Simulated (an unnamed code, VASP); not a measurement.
## Si27C26 (V_C) in two plane-wave programs

One calculation is typed for both programs; each brings its own data sets. How far apart do they land? The cell is taken from a series of runs on this material, whose earlier steps may have relaxed, scaled, displaced or heated it; both programs get it as it stands.

Method: plane waves, with VASP 6.6.1 beside it; r2SCAN, in the unnamed code.

## (1) The structure

The cell holds 53 atoms: 27 Si and 26 C. Cell: a = 9.519 Å, b = 9.519 Å, c = 9.519 Å, α = 60.0°, β = 60.0°, γ = 60.0°. It derives from SiC (SiC (F-43m)). Nearest the centre at fractional (0.417, 0.417, 0.417): Si23 at 1.97 Å, Si15 at 1.98 Å, Si14 at 2.00 Å, Si17 at 2.02 Å, C48 at 3.15 Å, C33 at 3.15 Å, C46 at 3.17 Å, C39 at 3.18 Å.

As a file:

```
Si C
1.0
     0.00000    6.73094    6.73094
     6.73094    0.00000    6.73094
     6.73094    6.73094    0.00000
Si C
27 26
Direct
  0.99933 0.00117 0.99984
  0.99956 0.00192 0.33300
  0.99977 0.00108 0.66661
  0.00011 0.33400 0.00061
  0.99949 0.33429 0.33309
  0.00032 0.33422 0.66585
  0.99944 0.66790 0.99992
  0.99921 0.66757 0.33324
  0.00013 0.66787 0.66645
  0.33254 0.00188 0.00006
  0.33250 0.00133 0.33298
  0.33313 0.00099 0.66580
  0.33263 0.33429 0.99997
  0.32962 0.33266 0.33009
  0.33666 0.33100 0.67079
  0.33278 0.66756 0.99967
  0.32975 0.67643 0.33006
  0.33314 0.66811 0.66640
  0.66612 0.00109 0.00026
  0.66531 0.00101 0.33361
  0.66707 0.99978 0.66757
  0.66538 0.33424 0.00080
  0.67017 0.33119 0.33711
  0.66703 0.33428 0.66751
  0.66598 0.66789 0.00060
  0.66594 0.66812 0.33360
  0.66651 0.66747 0.66697
  0.08266 0.08471 0.08315
  0.08261 0.08465 0.41647
  0.08329 0.08445 0.74978
  0.08271 0.41779 0.08319
  0.07980 0.41822 0.41672
  0.08482 0.41814 0.74759
  0.08289 0.75110 0.08335
  0.08058 0.75244 0.41708
  0.08329 0.75104 0.74986
  0.41599 0.08466 0.08309
  0.41612 0.08204 0.41662
  0.41781 0.08263 0.74975
  0.41624 0.41822 0.08029
  0.41740 0.41813 0.75068
  0.41663 0.75247 0.08101
  0.41624 0.75241 0.41669
  0.41655 0.75111 0.74983
  0.74928 0.08447 0.08378
  0.74915 0.08271 0.41831
  0.74980 0.08431 0.75029
  0.74707 0.41817 0.08531
  0.75017 0.41816 0.41787
  0.75029 0.41757 0.75077
  0.74939 0.75107 0.08375
  0.74936 0.75112 0.41701
  0.75026 0.75008 0.75074
```

## (2) the unnamed code: single point, r2SCAN

The unnamed code runs on its PAW soft_1 files.

A single point takes one fixed geometry, so differences don't come from the geometry; what else differs is listed under the comparison.

input.yaml

```yaml
crystal:
  checkpoint: "../q0_M2.relax.run"
  host: checkpoint
basis:
  ecutwfc: 500
  xc_grid: 2
hamiltonian:
  xc: r2scan
  pseudopotentials: { kind: paw, paw: { folder: soft_1 } }
kpoints:
  mp_grid: { grid: [2, 2, 2], shift: [0.5, 0.5, 0.5] }
magnetization:
  spin_polarized: true
  initial_magnetization: 2
  spin_locking: { lock_magnetization: hard }
scf:
  occupations: { method: fixed }
  max_iter: 60
output:
  forces: true
  eigenvalues: true
  charged_corrections:
    epsilon: 7.06
    static_epsilon: 10.43
    defect_position: [0.416667, 0.416667, 0.416667]
  eigenstates: { localisation: true }
  populations: true
  efg: {}
  band_densities: [{ bands: [v1, v1] }, { bands: [c1, c1] }]
  write_density: true
  write_potential: true
  volumetric_format: npy
checkpoint:
  read: "../q0_M2.relax.run"
  write: "../q0_M2.point.run"
  compress: false
  write_wavefunctions: false
  write_every: 100000
```

Started as:

```bash
$ dft run input.yaml --threads 4 --pin off --max-ram 7536MiB --backend cpu --events-out ev --progress --plain --runs-dir out
```

Numbers of over 12 decimals in the logs are rounded to 6 here.

Log:

```text
Warning: This run holds its total moment fixed (magnetization.spin_locking.lock_magnetization: hard) and mixes its density by anderson or broyden (scf.mixing.algorithm, typed or taken by auto). Slabs with a fixed moment have converged under broyden above another state at the same moment, at the default mixing steps and at smaller ones, and under scf.lower_state_search: standard, light or off a state that such a mixer [...]
crystal.checkpoint: the structure is that of <dir>, a `relax` run, at its step 8: its result, under r2scan at a charge of 0 e; 53 atoms read, 0 with a starting moment; crystal.structure_sha256 for this input is
Engine: dft, aarch64-unknown-linux-gnu
Pseudopotentials: kind: paw
Pseudopotential: Si, paw, valence charge 4, recommended cutoff 500 eV (meta_gga), soft_1/Si.paw
Pseudopotential: C, paw, valence charge 4, recommended cutoff 500 eV (meta_gga), soft_1/C.paw
Functional definition: r2SCAN
  parameter k0 = 0.174
  parameter k1 = 0.065
  parameter a1 = 4.9479
  exchange = r2scan_x(k0 = k0, k1 = k1, a1 = a1)
  correlation = r2scan_c
Crystal: 53 atoms, lattice volume = 609.897 Å³
Basis set: ecut = 500 eV, 15473 PW (Γ), exchange–correlation on 144×144×144 points (8 copies of the dense FFT grid, shifted against one another)
Bands: 160, of which v1, the nominal top of the filled ones, is band 106 counted from 1 (105 counted from 0)
Symmetry: 1 space group operations
Space group: P1 (ITA 1), of the structure as read, at distance tolerance 8.5e-5 Å
Magnetic group: BNS 1.1 (UNI 1), of the structure as read, at distance tolerance 8.5e-5 Å
k-points: 4 of 8 (time reversal used)
Non-local potential: Si, projectors of the file, l = 0: 2, l = 1: 2, l = 2: 1
Non-local potential: C, projectors of the file, l = 0: 2, l = 1: 2, l = 2: 1
PAW form: soft (Blöchl's): semilocal exchange-correlation on the pseudo side does not see the compensation charge
PAW frozen core: Si, regenerated for the run's functional (the file was generated under x = pbe(κ = 0.804, μ = 0.219515), c = pbe(β = 0.066725))
PAW frozen core: C, regenerated for the run's functional (the file was generated under x = pbe(κ = 0.804, μ = 0.219515), c = pbe(β = 0.066725))
PAW one-centre angular grid: Si, 302 points (default); XC on 160 Gauss nodes
PAW one-centre angular grid: C, 302 points (default); XC on 219 of its mesh's 2255 points in the sphere
Initial density: read from a saved state, or passed on in memory by an earlier SCF of this step, an earlier step, the calling program or the single point that the run made first
Stability of the state it starts from, as read at its close in the collinear treatment: not read, because the mixer in use, unlike msr1, does not test its closes by its own steps (another_mixer); its run was given moments
Starting moments: Σ|m| = 2 μB on 53 of 53 sites; this step starts from the density that it was given
Initial wavefunctions: those read from a saved state, or passed on in memory by an earlier step or the calling program
Functional: x = r2scan, c = r2scan; τ floored in thin density (d = 2e-4 eV/Å³)
SCF iter   1: F=—  HF=-23806.266903 eV  |F-HF|=—  |Δ(HF+E_count)|=         —  Δρ=4.88e-7 (↑4.85e-7 ↓4.88e-7)  dr2=4.69e-9  dr2_τ=1.53e-11  dr2_m=8.97e-11  M=2.000 μB ∫|m|=2.117 μB  β_m=1.20  ethr=7.00e-12  ⟨swp⟩=3.5  Hψ=2994  notcnv=0
preconditioner: auto → Resta (q_TF=auto, 2.288 Å⁻¹)  ε∞=4.4  [insulator: Δε(μ)=0.046 eV  Ē_g=11.923 eV  n_scr=136 (ndim 8)  ℏωp=21.9 eV  f_vac=0.000  ε∞_Penn≈4.4]
spin=Collinear: Resta preconditioning applied to the charge; magnetization (m = ρ↑ − ρ↓) channel mixes plain (no charge-response kernel on spin).
SCF iter   2: F=-23806.266903 eV  HF=-23806.266903 eV  |F-HF|=1.36e-9  |Δ(HF+E_count)|=   1.69e-9  Δρ=3.67e-7 (↑3.67e-7 ↓3.61e-7)  dr2=2.62e-9  dr2_τ=8.48e-12  dr2_m=3.16e-11  M=2.000 μB ∫|m|=2.117 μB  ethr=2.21e-12  ⟨swp⟩=7.0  Hψ=6072  notcnv=0
SCF 1 converged in 2 iterations: F = -23806.266903 eV  dr2 = 2.62e-9
  greatest PAW one-centre occupation: 0.657 electrons in one spin orbital (limit 2), on the C atom at site 21 (counted from 0), in its partial waves of l = 0
this state was not tested for a lower state beside it, because the mixer in use, unlike msr1, does not test its closes by its own steps (another_mixer; see scf.mixing.algorithm and scf.lower_state_search)
SCF converged after 2 iterations
Magnetization: 2.0000 μB (107.0000 up, 105.0000 down)
Absolute magnetization: 2.1213 μB (∫|ρ↑−ρ↓|, with the PAW one-centre terms)
[...]
atom  51  C  V_zz =    +0.049646   η = 0.6021   by run symmetry: allowed
            electrostatic potential = -416.657049 V   contact ρ = 865.646069 e/Å³   contact ρ_s (e/Å³): all electrons +0.012872, valence +0.010595
  atom  52  Si V_zz =    +0.089728   η = 0.6989   by run symmetry: allowed
            electrostatic potential = -1359.663666 V   contact ρ = 12851.229670 e/Å³   contact ρ_s (e/Å³): all electrons -0.003317, valence -0.003433
  atom  53  C  V_zz =    +0.036814   η = 0.0628   by run symmetry: allowed
            electrostatic potential = -416.642440 V   contact ρ = 865.653331 e/Å³   contact ρ_s (e/Å³): all electrons +0.035600, valence +0.033198
--- Band table (eV; the first three rows and the last of 8) ---
  k-point 0 ↑: bands = [... 102 lower, 7.4064, 7.8775, 7.8778, 9.8394, 10.3600, 10.6034, 10.9556, 11.0136, ... 50 higher]
  k-point 1 ↑: bands = [... 102 lower, 7.3946, 7.5812, 7.7449, 9.4739, 9.9098, 10.2140, 10.5214, 11.6462, ... 50 higher]
  k-point 2 ↑: bands = [... 102 lower, 7.3918, 7.5751, 7.7443, 9.3062, 9.9131, 10.4064, 10.4961, 11.6574, ... 50 higher]
  k-point 3 ↓: bands = [... 102 lower, 7.4937, 7.7652, 7.7905, 10.2349, 10.4651, 10.9587, 11.1038, 11.8010, ... 50 higher]
--- Löwdin populations: 53 sites ---
  site symbol       q [e]    m [muB]
     0     Si      3.0051     0.0028
     1      C      4.9195     0.0019
     2     Si      3.0039     0.0279
     3      C      4.9203    -0.0012
     4     Si      3.0055     0.0034
     5      C      4.9176     0.0003
     6     Si      3.0160     0.0255
     7      C      4.9195    -0.0003
     8     Si      2.9982     0.0276
     9      C      4.9010     0.0323
    10     Si      2.9985     0.0027
    11      C      4.8876    -0.0023
    12     Si      3.0050     0.0026
    13      C      4.9177     0.0006
    14     Si      2.9967     0.0027
    15      C      4.8964     0.0123
    16     Si      2.9987     0.0045
    17      C      4.9181     0.0005
    18     Si      3.0035     0.0279
    19      C      4.9204    -0.0012
    20     Si      2.9991     0.0303
    21      C      4.9038     0.0395
    22     Si      2.9970     0.0017
    23      C      4.8991     0.0187
[...]
45     Si      2.9984     0.0022
    46      C      4.9180     0.0003
    47     Si      2.9985     0.0045
    48      C      4.9182     0.0005
    49     Si      2.9979     0.0014
    50      C      4.9177    -0.0006
    51     Si      3.0050     0.0027
    52      C      4.9190     0.0017
  spilling = 0.009937 (of n_electrons = 212.000000)
--- Band densities, each state counted as filled ---
  window                                       electrons  max residual (eV)  cut levels
  bands: [v1, v1]                    1.000000 + 1.000000             3.2e-5           0
  bands: [c1, c1]                    1.000000 + 1.000000             2.1e-5           0
```

Wall time 60 s (4 threads of Arm Neoverse V1, shared host); peak memory 2.8 GiB.

## (3) VASP: single point, r2SCAN

The same cell, functional and mesh now go to VASP, with its own data sets.

Lines of VASP's logs that name or quote its potential files are left out.

INCAR

```
SYSTEM = Si27C26
PREC = Accurate
ENCUT = 580
EDIFF = 1E-06
NELM = 200
ISMEAR = 0
SIGMA = 0.01
LREAL = Auto
ALGO = Normal
METAGGA = R2SCAN
LASPH = .TRUE.
NBANDS = 144
ISPIN = 2
MAGMOM = 0 0.01 0 0.01 0.01 0 0 0 0 0.01 0.01 0 0.01 0.12 0.06 0 0.1 0 0 0 0 0 0.06 0 0 0 0 0 -0 -0 -0 0.03 -0 -0 0.01 -0 -0 0.03 0.02 0.03 0.03 0.01 0.03 -0 -0 0.02 -0 -0 0.03 -0 -0 -0 0
LORBIT = 11
LWAVE = .FALSE.
LCHARG = .FALSE.
ISIF = 2
ISYM = 0
NUPDOWN = 2
GGA_COMPAT = .FALSE.
LMIXTAU = .TRUE.
KPAR = 4
```

POSCAR

```
Si27C26
1.0
    0.0000000000      6.7309353901      6.7309353901
    6.7309353901      0.0000000000      6.7309353901
    6.7309353901      6.7309353901      0.0000000000
Si C
27 26
Direct
    0.9993331619      0.0011665973      0.9998430425
    0.9995620276      0.0019182896      0.3329978551
    0.9997671411      0.0010806080      0.6666115318
    0.0001104201      0.3339956652      0.0006138842
    0.9994867859      0.3342900545      0.3330947230
    0.0003246778      0.3342196758      0.6658542067
    0.9994405180      0.6678952769      0.9999201879
    0.9992146778      0.6675682667      0.3332356831
    0.0001332828      0.6678693619      0.6664456367
    0.3325360852      0.0018757423      0.0000631675
    0.3325033031      0.0013277231      0.3329795581
    0.3331318057      0.0009862751      0.6658013466
    0.3326269804      0.3342850018      0.9999696770
    0.3296168491      0.3326578730      0.3300854632
    0.3366559242      0.3309973207      0.6707868707
    0.3327793348      0.6675645641      0.9996734585
    0.3297451065      0.6764281818      0.3300595896
    0.3331426072      0.6681096470      0.6664003226
    0.6661223202      0.0010937085      0.0002646333
    0.6653112768      0.0010085188      0.3336055365
    0.6670741019      0.9997840616      0.6675690351
    0.6653762227      0.3342412429      0.0008012755
    0.6701657478      0.3311875996      0.3371087592
    0.6670302368      0.3342778053      0.6675108681
    0.6659807812      0.6678870481      0.0005955802
    0.6659375675      0.6681225974      0.3336004317
    0.6665087319      0.6674714807      0.6669744662
    0.0826623138      0.0847077567      0.0831528928
    0.0826066324      0.0846514444      0.4164705272
    0.0832928061      0.0844483990      0.7497790474
    0.0827055553      0.4177935809      0.0831942666
    0.0798036646      0.4182233964      0.4167238221
    0.0848196926      0.4181441817      0.7475905287
    0.0828900636      0.7510950081      0.0833471069
    0.0805804652      0.7524375365      0.4170771850
    0.0832913470      0.7510443605      0.7498560459
    0.4159897032      0.0846566227      0.0830905380
    0.4161213028      0.0820371047      0.4166220622
    0.4178089525      0.0826283429      0.7497475655
    0.4162442323      0.4182193128      0.0802877392
    0.4173967691      0.4181318056      0.7506801887
    0.4166267599      0.7524706558      0.0810088987
    0.4162425827      0.7524065623      0.4166906495
    0.4165497165      0.7511068166      0.7498265235
    0.7492837460      0.0844682916      0.0837756702
    0.7491488142      0.0827130134      0.4183133963
    0.7498013702      0.0843108340      0.7502938091
    0.7470665211      0.4181736210      0.0853098832
    0.7501684386      0.4181641963      0.4178702378
    0.7502926998      0.4175690971      0.7507738489
    0.7493888573      0.7510672980      0.0837458715
    0.7493554176      0.7511212390      0.4170102566
    0.7502636088      0.7500832682      0.7507447548
```

KPOINTS

```
Points of the shifted mesh
8
Reciprocal
 0.2500000000  0.2500000000  0.2500000000 1
 0.2500000000  0.2500000000  0.7500000000 1
 0.2500000000  0.7500000000  0.2500000000 1
 0.2500000000  0.7500000000  0.7500000000 1
 0.7500000000  0.2500000000  0.2500000000 1
 0.7500000000  0.2500000000  0.7500000000 1
 0.7500000000  0.7500000000  0.2500000000 1
 0.7500000000  0.7500000000  0.7500000000 1
```

The projector-augmented-wave data sets are Si and C (PBE family, release 64).

Started as:

```bash
$ mpirun -np 8 vasp_std
```

Log:

```text
[banner, memory and clock lines left out]
running    8 mpi-ranks, on    1 nodes
[...]
|                                                                             |
|           W    W    AA    RRRRR   N    N  II  N    N   GGGG   !!!           |
|           W    W   A  A   R    R  NN   N  II  NN   N  G    G  !!!           |
|           W    W  A    A  R    R  N N  N  II  N N  N  G       !!!           |
|           W WW W  AAAAAA  RRRRR   N  N N  II  N  N N  G  GGG   !            |
|           WW  WW  A    A  R   R   N   NN  II  N   NN  G    G                |
|           W    W  A    A  R    R  N    N  II  N    N   GGGG   !!!           |
|                                                                             |
|     For optimal performance we recommend to set                             |
|       NCORE = 2 up to number-of-cores-per-socket                            |
|     NCORE specifies how many cores store one orbital (NPAR=cpu/NCORE).      |
|     This setting can greatly improve the performance of VASP for DFT.       |
[...]
|                                                                             |
|     You enforced a specific xc type in the INCAR file but a different       |
|     [... a line on the potential file left out ...]
|     I HOPE YOU KNOW WHAT YOU ARE DOING!                                     |
|                                                                             |

 LDA part: xc-table for (None), standard interpolation
 POSCAR, INCAR and KPOINTS ok, starting setup
[...]
entering main loop
       N       E                     dE             d eps       ncg     rms          rms(c)
DAV:   1     0.571711546696E+03    0.57171E+03   -0.10405E+05  4608   0.148E+03
DAV:   2    -0.495768334675E+03   -0.10675E+04   -0.10088E+04  5624   0.245E+02
DAV:   3    -0.576998509418E+03   -0.81230E+02   -0.80273E+02  5640   0.624E+01
DAV:   4    -0.579047724637E+03   -0.20492E+01   -0.20367E+01  5632   0.108E+01
[...]
DAV:  20    -0.503918245834E+03   -0.18773E-05   -0.24658E-06  3552   0.539E-03    0.202E-03
DAV:  21    -0.503918247272E+03   -0.14379E-05   -0.66079E-07  2768   0.261E-03    0.941E-04
DAV:  22    -0.503918247515E+03   -0.24349E-06   -0.15713E-07  2688   0.124E-03
   1 F= -.50391825E+03 E0= -.50391825E+03  d E =-.101620E-05  mag=     2.0000
```

Hardware: 8 MPI ranks of Intel Xeon Platinum 8488C (Sapphire Rapids), shared host.

From OUTCAR (step 3):

```text
  FREE ENERGIE OF THE ION-ELECTRON SYSTEM (eV)
  ---------------------------------------------------
  free  energy   TOTEN  =      -503.9182475155 eV

  energy  without entropy=     -503.9182464993  energy(sigma->0) =     -503.91824701

 magnetization (x)
# of ion       s       p       d       tot
------------------------------------------
    1        0.000   0.001   0.000   0.001
    2        0.006   0.007   0.000   0.013
    3        0.000   0.001   0.000   0.001
    4        0.006   0.007   0.000   0.014
    5        0.005   0.008   0.000   0.014
    6        0.001   0.000   0.000   0.001
    7        0.000   0.001   0.000   0.001
    8        0.001   0.001   0.000   0.001
    9        0.001   0.001   0.000   0.002
   10        0.006   0.008   0.000   0.013
   11        0.005   0.009   0.000   0.014
   12        0.001   0.000   0.000   0.001
   13        0.006   0.009   0.000   0.015
[...]
--------------------------------------------------
tot          0.277   0.582   0.000   0.859

[... 1 further part left out ...]
```

SCAN-type functionals tend to overstate the moments of itinerant magnets.

## (4) Side by side

Known differences besides the potentials themselves: VASP starts from the moments at which the unnamed code ended; VASP keeps PBE cores, the unnamed code makes them for the functional; fixed occupations in the unnamed code, narrow Gaussian smearing in VASP; the cutoff is 500 eV in the unnamed code and 580 eV in VASP (PREC = Accurate, projectors in real space); site moments are counted in spheres of each program's own size. Total energies have different zeros and are not compared.

Compared:

```csv
quantity,unnamed code,VASP,difference
"total moment, fixed by the input (μB)",2.00,2.00,0.00
moment on Si14 (μB),0.12,0.20,-0.08
moment on Si17 (μB),0.10,0.13,-0.04
moment on Si15 (μB),0.06,0.13,-0.07
moment on Si23 (μB),0.06,0.09,-0.03
```

Forces on 7 of the 53 atoms, those with the largest forces and the largest differences (eV/Å; atoms numbered as in POSCAR):

```csv
atom,"unnamed code x, y, z","VASP x, y, z"
Si2,"-0.001, 0.000, -0.004","0.015, -0.036, 0.122"
Si10,"0.001, -0.003, 0.000","-0.070, -0.044, 0.033"
Si15,"0.002, -0.004, 0.001","-0.015, -0.048, -0.106"
Si17,"0.007, -0.003, 0.000","-0.167, 0.095, 0.222"
Si23,"-0.002, 0.002, -0.005","0.107, -0.201, 0.216"
C35,"-0.002, 0.003, 0.002","-0.131, 0.124, -0.071"
C39,"-0.004, 0.001, 0.001","0.033, 0.088, -0.096"
```

The forces differ by 48 meV/Å r.m.s., where the r.m.s. force is 0.002 eV/Å in the unnamed code and 0.047 eV/Å in VASP: the atoms lie near their places of rest in the unnamed code, so a percentage would say little (all taken over all components).

## (5) Results

| Quantity | Value |
| --- | --- |
| r.m.s. force difference (single point, r2SCAN) | 48 meV/Å |

**Reading.** The r.m.s. force difference is 48 meV/Å (single point, r2SCAN), beyond the 12 meV/Å picked in this series as the mark of a large difference. What causes the difference of the single point, r2SCAN pair stays open here. How closely two codes agree says nothing of how well the functional describes the real material.

[Lines on the potential files, build, host, timing and source positions are cut from VASP's logs without a mark.]

[Logs are printed without paths, hosts, clocks, repeated set-up lines and the standing remarks that a program may print on its own settings, such as how far it seeks lower states.]

[Hosts, paths, dates, database ids (printed as entryN), source tags and the programs' standing remarks are cut or masked in the printed files.]

[VASP runs that did not converge can be left out without a line of their own.]
